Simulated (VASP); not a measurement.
# CS₂: polarisability of a molecule

CS₂, molecule in box, 3 atoms in the cell. PBE; PAW potentials S, C (PBE set).

Vacuum between images (Å): 13; Field step (eV/Å): 0.05; Starting geometry: molecule relaxed first with the same functional.

## Input

INCAR.step1:
```
SYSTEM = CS2
  PREC = Accurate
  ENCUT = 600
  EDIFF = 1E-8
  ISMEAR = 0
  SIGMA = 0.01
  LREAL = .FALSE.
  LASPH = .TRUE.
  ALGO = Normal
  NELM = 120
  LWAVE = .FALSE.
  LCHARG = .FALSE.
  GGA = PE
  ISYM = 0
  LDIPOL = .TRUE.
  IDIPOL = 1
  DIPOL = 0.5 0.5 0.5
  EFIELD = -0.05
```

INCAR.step2, as INCAR.step1 but for:
```
- EFIELD = -0.05
+ EFIELD = 0.05
```

INCAR.step3, as INCAR.step2 but for:
```
- IDIPOL = 1
- EFIELD = 0.05
+ IDIPOL = 2
+ EFIELD = -0.05
```

INCAR.step4, as INCAR.step3 but for:
```
- EFIELD = -0.05
+ EFIELD = 0.05
```

INCAR.step5, as INCAR.step4 but for:
```
- IDIPOL = 2
- EFIELD = 0.05
+ IDIPOL = 3
+ EFIELD = -0.05
```

INCAR.step6, as INCAR.step5 but for:
```
- EFIELD = -0.05
+ EFIELD = 0.05
```

KPOINTS:
```
Automatic mesh
0
Gamma
  1 1 1
  0 0 0
```

POSCAR:
```
CS2
1.0
   15.7300000000      0.0000000000      0.0000000000
    0.0000000000     15.7300000000      0.0000000000
    0.0000000000      0.0000000000     15.7300000000
S C
2 1
Direct
    0.5867142609      0.4900311702      0.5465911963
    0.4132857391      0.5099688298      0.4534088037
    0.5000000013      0.4999999991      0.5000000025
```

Commands (each step's output is kept before the next begins):
```
cat potpaw_PBE.64/S/POTCAR potpaw_PBE.64/C/POTCAR > POTCAR
cp INCAR.step1 INCAR
mpirun -np 4 vasp_gam > vasp.out
rm WAVECAR CHG
cp INCAR.step2 INCAR
mpirun -np 4 vasp_gam > vasp.out
rm WAVECAR CHG
cp INCAR.step3 INCAR
mpirun -np 4 vasp_gam > vasp.out
rm WAVECAR CHG
cp INCAR.step4 INCAR
mpirun -np 4 vasp_gam > vasp.out
rm WAVECAR CHG
cp INCAR.step5 INCAR
mpirun -np 4 vasp_gam > vasp.out
rm WAVECAR CHG
cp INCAR.step6 INCAR
mpirun -np 4 vasp_gam > vasp.out
```

## Result

- Mean polarisability (Å³): 8.17
- Along x, y and z of the box (Å³): 11.63, 5.58, 7.29

VASP 6.6.1 took 1159 s on 4 cores (AMD EPYC 7R43 (Zen 3)), a shared host.
